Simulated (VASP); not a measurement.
```
CELL_PARAMETERS angstrom
      0.00000     3.22413     3.22413
      3.22413     0.00000     3.22413
      3.22413     3.22413     0.00000
ATOMIC_POSITIONS crystal
  Hg 0.00000 0.00000 0.00000
  Te 0.25000 0.25000 0.25000
```

Method: LDA (Ceperley-Alder, Perdew-Zunger), VASP's LDA PAW potentials (set 64) (plane waves; VASP). Numerical set-up: 500 eV cut-off, 10×10×10 Γ-centred mesh, first-order Methfessel-Paxton smearing of 0.10 eV, potentials Hg Te.

Energy and stress use the plane-wave basis of the starting cell.

Task: The ions, cell shape and volume at an external pressure of 5.0 GPa are relaxed. What does this cell relax into?

Result: 
```
CELL_PARAMETERS angstrom
      0.00000     3.13441     3.13441
      3.13441     0.00000     3.13441
      3.13441     3.13441     0.00000
ATOMIC_POSITIONS crystal
  Hg 0.00000 0.00000 0.00000
  Te 0.25000 0.25000 0.25000
```
Space group F-43m (216), at a tolerance of 0.03 Å.

Task: How do energy and volume change from the first to the last step?

Result: The energy (σ→0) changes by +38.2 meV/atom and the volume by -8.1 %, in 3 ionic steps.

The compound is HgTe in the zinc blende structure. This run relaxes it under an external pressure of 5 GPa. Symmetry was kept, so distortions that lower it aren't found.
